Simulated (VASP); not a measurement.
Band gaps of PbSe (space group Fm-3m) from VASP (PAW), without and with spin-orbit coupling. Semilocal levels are at their own relaxed cell, hybrids and mBJ at PBE's; 0.00 means no gap at that level.  Unless said otherwise, spin-orbit coupling is left out, though it shifts the bands of the heavy elements here.

The cell of the PBEsol run:

```xyz
2
Lattice="0.0000 3.0499 3.0499 3.0499 0.0000 3.0499 3.0499 3.0499 0.0000" Properties=species:S:1:pos:R:3 pbc="T T T"
Pb     0.0000     0.0000     0.0000
Se     3.0499     3.0499     3.0499
```

| level | gap without SOC (eV) | gap with SOC (eV) | shift (eV) |
|---|---|---|---|
| PBEsol | 0.17 | ? | ? |

Problem. Complete the blanks.

Solution. 
- PBEsol, gap with SOC (eV): 0.21
- PBEsol, shift (eV): +0.04

The small shift isn't a simple widening. Spin-orbit coupling pushes the band edges at L towards each other. At this semilocal level they cross, and the gap reopens with inverted band order, whereas real PbSe has the normal order.

Only levels that ran to the end are used. Left out are those held back, those with too coarse a band path, GW runs whose mesh misses a band edge, hybrids' fits of cells that aren't cubic and levels without matching references; a question may draw on a part of the rest.

The structure comes from a measured PbSe entry (Fm-3m) of the Crystallography Open Database, whose conditions weren't checked. It was relaxed first. Symmetry was kept, so distortions that lower it aren't found.
